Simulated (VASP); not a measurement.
The system is HoO.

```
CELL_PARAMETERS angstrom
2.75747 0.00000 0.00000
0.00000 2.75747 0.00000
0.00000 0.00000 2.75747
ATOMIC_POSITIONS crystal
Ho 0.00000 0.00000 0.00000
O 0.50000 0.50000 0.50000
```

The cell comes from a database or a generator and needn't be the stable form of this composition.

Base run:

```yaml
Program: VASP 6.6.1
Functional: PBE
Potentials_or_basis: VASP PAW PBE potentials, release 64 (Ho, O)
Cutoff: 520 eV
k_mesh: 7 × 7 × 7
Occupations: gaussian, width 0.05 eV
Spin: collinear spin, ferromagnetic start
Starting_moments: "[4.0, 0.0] μB"
Fixed_moment: 4 μB
Hubbard_terms: Ho f U = 7 eV
```

Its results: pressure 50.0 GPa; site moments Ho +3.90; O -0.01 μB.

Q: The run is repeated on the same cell with these changes: hubbard terms from Ho f U = 7 eV to Ho f U = 4 eV; further incar settings from ALGO = Normal; EDIFF = 1e-06; NBANDS = 24 to ALGO = Normal; EDIFF = 1e-06. What comes out?

A: Pressure 54.7 GPa; site moments Ho +3.79; O +0.01 μB.

Caveats: the magnetic or orbital state may not be the lowest; the pressure on the cell as given is tens of GPa; the total moment is fixed, so each spin has its own Fermi level.

Of two timed runs behind this (PBE+U single point; inputs of 2 atoms), the shorter needed 25 s of wall time and the longer 31 s, on one MPI rank of AMD EPYC 9R45 (Zen 5). Launch command: `mpirun -np 1 vasp_std > vasp.out`. The hosts were shared with other jobs.
